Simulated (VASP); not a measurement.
These are PBEsol GGA, VASP's PBE PAW potentials (set 64) (plane waves; VASP 6.6.1) values and carry that method's errors.

VASP ran on this input.

**INCAR**
```
ALGO=Normal
DIPOL=0.123 0.137 0.151
EDIFF=1E-7
ENCUT=520
GGA=PS
ISIF=2
ISMEAR=0
LASPH=.TRUE.
LCALCPOL=.TRUE.
LCHARG=.FALSE.
LMAXMIX=4
LREAL=.FALSE.
LWAVE=.FALSE.
NELM=100
PREC=Accurate
SIGMA=0.01
SYSTEM=Li4MoO5
```

File KPOINTS:
```
Automatic mesh
0
Gamma
7 7 7
0 0 0
```

POSCAR:
```
Li4MoO5
1.0
 -3.2335060692   3.2335060635   2.0959560170
  3.2335060692  -3.2335060635   2.0959560170
  3.2335060635   3.2335060692  -2.0959560170
Li Mo O
4 1 5
Cart
  0.6368617146   2.0217140993   2.0906006121
  1.2117919642   3.8703677838  -0.0053554049
  2.5966443489   1.2117919699  -0.0053554049
  2.0217140993  -0.6368617146   2.0906006121
  0.0000000000   0.0000000000   0.0245634396
  0.5751673720   1.7742615328  -0.0158974078
  4.6927506003   0.5751673780  -0.0158974080
  2.6583386912   1.4592445368   2.0800586090
 -1.4592445364   2.6583386909   2.0800586092
 -0.0000000000  -0.0000000000   2.0793984050
```

POTCAR, in this order: Li_sv Mo_sv O (PBE.64 set). Program: vasp_std.

Output of the run:

File OSZICAR:
```
       N       E                     dE             d eps       ncg     rms          rms(c)
DAV:   1     0.513445244432E+03    0.51345E+03   -0.30072E+04  3536   0.179E+03
DAV:   2    -0.389953201520E+02   -0.55244E+03   -0.53856E+03  4178   0.482E+02
DAV:   3    -0.783913667175E+02   -0.39396E+02   -0.39273E+02  5018   0.117E+02
DAV:   4    -0.813437637062E+02   -0.29524E+01   -0.29437E+01  5640   0.268E+01
DAV:   5    -0.815101516871E+02   -0.16639E+00   -0.16637E+00  4806   0.448E+00    0.600E+01
DAV:   6    -0.679055344092E+02    0.13605E+02   -0.74966E+01  3994   0.529E+01    0.111E+01
DAV:   7    -0.673669438424E+02    0.53859E+00   -0.14408E+01  4078   0.238E+01    0.136E+01
DAV:   8    -0.669227727842E+02    0.44417E+00   -0.16444E+00  4136   0.915E+00    0.207E+00
DAV:   9    -0.669226208260E+02    0.15196E-03   -0.14783E-01  5258   0.207E+00    0.122E+00
DAV:  10    -0.669178287121E+02    0.47921E-02   -0.38829E-02  3988   0.148E+00    0.278E-01
DAV:  11    -0.669172162691E+02    0.61244E-03   -0.50654E-03  4832   0.420E-01    0.167E-01
DAV:  12    -0.669171259929E+02    0.90276E-04   -0.86942E-04  3872   0.185E-01    0.455E-02
DAV:  13    -0.669171095996E+02    0.16393E-04   -0.14026E-04  4414   0.781E-02    0.175E-02
DAV:  14    -0.669171081236E+02    0.14760E-05   -0.17265E-05  4592   0.297E-02    0.594E-03
DAV:  15    -0.669171082431E+02   -0.11954E-06   -0.43926E-06  4644   0.127E-02    0.174E-03
DAV:  16    -0.669171083135E+02   -0.70340E-07   -0.48432E-07  3448   0.401E-03
   1 F= -.66917108E+02 E0= -.66917108E+02  d E =0.000000E+00
```

File OUTCAR:
```
------------------------ aborting loop because EDIFF is reached ----------------------------------------
  FORCE on cell =-STRESS in cart. coord.  units (eV):
  Direction    XX          YY          ZZ          XY          YZ          ZX
  --------------------------------------------------------------------------------------
  Total        1.3733427      1.3733427     -5.3372432     -0.0000001     -0.0000000     -0.0000000
  in kB       25.1015179     25.1015179    -97.5524216     -0.0000013     -0.0000000     -0.0000000
  external PRESSURE =     -15.7831286 kB  Pullay stress =       0.0000000 kB
  volume of cell :       87.66
      direct lattice vectors                 reciprocal lattice vectors
    -3.233506069  3.233506064  2.095956017    -0.000000000  0.154630914  0.238554624
     3.233506069 -3.233506064  2.095956017     0.154630914  0.000000000  0.238554624
     3.233506064  3.233506069 -2.095956017     0.154630914  0.154630915  0.000000000
 POSITION                                       TOTAL-FORCE (eV/Angst)
 -----------------------------------------------------------------------------------
      0.63686      2.02171      2.09060        -0.083027     -0.227528     -0.009442
      1.21179      3.87037     -0.00536         0.227528     -0.083027     -0.009442
      2.59664      1.21179     -0.00536         0.083027      0.227528     -0.009442
      2.02171     -0.63686      2.09060        -0.227528      0.083027     -0.009442
      0.00000      0.00000      0.02456        -0.000000      0.000000      0.712585
      0.57517      1.77426     -0.01590         0.132355      0.482679     -0.072149
      4.69275      0.57517     -0.01590        -0.482679      0.132355     -0.072149
      2.65834      1.45924      2.08006        -0.132355     -0.482679     -0.072149
     -1.45924      2.65834      2.08006         0.482679     -0.132355     -0.072149
      0.00000      0.00000      2.07940        -0.000000      0.000000     -0.386223
 -----------------------------------------------------------------------------------
    total drift:                                0.000003      0.000003      0.001077
  FREE ENERGIE OF THE ION-ELECTRON SYSTEM (eV)
  ---------------------------------------------------
  free  energy   TOTEN  =       -66.9171083135 eV

  energy  without entropy=      -66.9171083135  energy(sigma->0) =      -66.91710831

            Ionic dipole moment: p[ion]=(    -0.77604     4.29410    -6.70711 ) |e| Angst

 Total electronic dipole moment: p[elc]=(    -0.00000     0.00000     0.61005 ) |e| Angst
```
(Selected blocks of OUTCAR.)

The structure comes from a computed database's Li4MoO5 entry (I4); how it stands against other phases isn't given here. The atoms were moved most of the way from the polar structure towards a centrosymmetric one and held there, so this is a point on a polarization path and not a relaxed structure: large forces and stress remain.
